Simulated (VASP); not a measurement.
VASP runs on Nb₃Sn (space group Pm-3n) share one base input (PBE GGA, plane waves, VASP's PBE PAW potentials (set 64)) and change the settings named in each case.

**POSCAR**
```
Nb3Sn
1
    5.4001690000     0.0000000000     0.0000000000
    0.0000000000     5.4001690000     0.0000000000
    0.0000000000     0.0000000000     5.4001690000
Nb Sn
6 2
Direct
  0.2500000000   0.0000000000   0.5000000000
  0.7500000000   0.0000000000   0.5000000000
  0.5000000000   0.7500000000   0.0000000000
  0.5000000000   0.2500000000   0.0000000000
  0.0000000000   0.5000000000   0.7500000000
  0.0000000000   0.5000000000   0.2500000000
  0.0000000000   0.0000000000   0.0000000000
  0.5000000000   0.5000000000   0.5000000000
```

### INCAR
```
SYSTEM = Nb3Sn
PREC = Accurate
ENCUT = 300
EDIFF = 1E-6
NELM = 100
ALGO = Normal
LREAL = .FALSE.
LASPH = .TRUE.
ISMEAR = 0
SIGMA = 0.1
GGA = PE
LMAXMIX = 4
LWAVE = .FALSE.
LCHARG = .FALSE.
ISIF = 2
```

KPOINTS:
```
Automatic mesh
0
Gamma
5 5 5
0 0 0
```

POTCAR, in this order: Nb_sv Sn_d (PBE.64 set). Program: vasp_std.

| change | E(σ→0) (eV/atom) | pressure (GPa) | −TS (eV) |
|---|---|---|---|
| base run | -8.7672 | -7.55 | -0.0894 |
| GGA removed, POTCAR Nb_sv Sn_d (LDA.64 set) | … | … | … |
| GGA_COMPAT = .FALSE., LNONCOLLINEAR = .TRUE., LSORBIT = .TRUE., MAGMOM = 0.0 0.0 0.0 0.0 0.0 0.0 0.0 0.0 0.0 0.0 0.0 0.0 0.0 0.0 0.0 0.0 0.0 0.0 0.0 0.0 0.0 0.0 0.0 0.0, program vasp_ncl | -8.8458 | -7.55 | -0.0881 |
| KPOINTS 3×3×3 Γ-centred mesh | … | … | … |

Task: Some entries are withheld; supply them.

Result: 
- KPOINTS 3×3×3 Γ-centred mesh, E(σ→0) (eV/atom): -8.7855
- KPOINTS 3×3×3 Γ-centred mesh, pressure (GPa): -7.93
- KPOINTS 3×3×3 Γ-centred mesh, −TS (eV): -0.0951
- GGA removed, POTCAR Nb_sv Sn_d (LDA.64 set), E(σ→0) (eV/atom): -9.6750
- GGA removed, POTCAR Nb_sv Sn_d (LDA.64 set), pressure (GPa): -15.88
- GGA removed, POTCAR Nb_sv Sn_d (LDA.64 set), −TS (eV): -0.0899

Energies of different potentials or functionals have different zeros. At this cut-off the stress carries a Pulay error, which pulls relaxed volumes low.

The structure comes from a computed database's Nb3Sn entry; how it stands against other phases isn't given here. The cell was not relaxed at this level, and it may have been scaled.
